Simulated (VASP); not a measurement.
OSZICAR of a VASP run on Ta (bcc):

OSZICAR:
```
       N       E                     dE             d eps       ncg     rms          rms(c)
DAV:   1     0.426389503349E+02    0.42639E+02   -0.63969E+03  4408   0.111E+03
DAV:   2    -0.116021738104E+02   -0.54241E+02   -0.53411E+02  5603   0.238E+02
DAV:   3    -0.121926331452E+02   -0.59046E+00   -0.56382E+00  5061   0.249E+01
DAV:   4    -0.121960597821E+02   -0.34266E-02   -0.34209E-02  4995   0.163E+00
DAV:   5    -0.121960835218E+02   -0.23740E-04   -0.23739E-04  4960   0.113E-01    0.147E+01
DAV:   6    -0.118749657615E+02    0.32112E+00   -0.34230E-01  4548   0.729E+00    0.735E+00
DAV:   7    -0.117698914365E+02    0.10507E+00   -0.30886E-01  4610   0.659E+00    0.375E-01
DAV:   8    -0.117685304605E+02    0.13610E-02   -0.34146E-03  4778   0.771E-01    0.101E-01
DAV:   9    -0.117685337824E+02   -0.33219E-05   -0.67816E-05  4719   0.107E-01    0.344E-02
DAV:  10    -0.117685290866E+02    0.46959E-05   -0.46319E-06  4902   0.306E-02    0.466E-03
DAV:  11    -0.117685292062E+02   -0.11964E-06   -0.14818E-07  4015   0.574E-03    0.263E-04
DAV:  12    -0.117685291391E+02    0.67088E-07   -0.40968E-09  2292   0.789E-04
   1 F= -.11768529E+02 E0= -.11768471E+02  d E =-.173273E-03
```

**Question.** Which electronic solver shows in the log?

**Answer.** It is blocked Davidson (ALGO = Normal, or the opening steps of other solvers). The INCAR had ALGO = Normal.

**Question.** Can the final energy be trusted as converged?

**Answer.** The calculation finished and met its thresholds. It stopped with EDIFF = 1E-7, NELM = 100 (PBE GGA, plane waves, VASP's PBE PAW potentials (set 64)).

The crystal is elemental Ta. Its bcc cell was compressed on purpose by 3% along two of the cubic axes, which makes it body-centred tetragonal, so the energy is not that of unstrained bcc Ta.
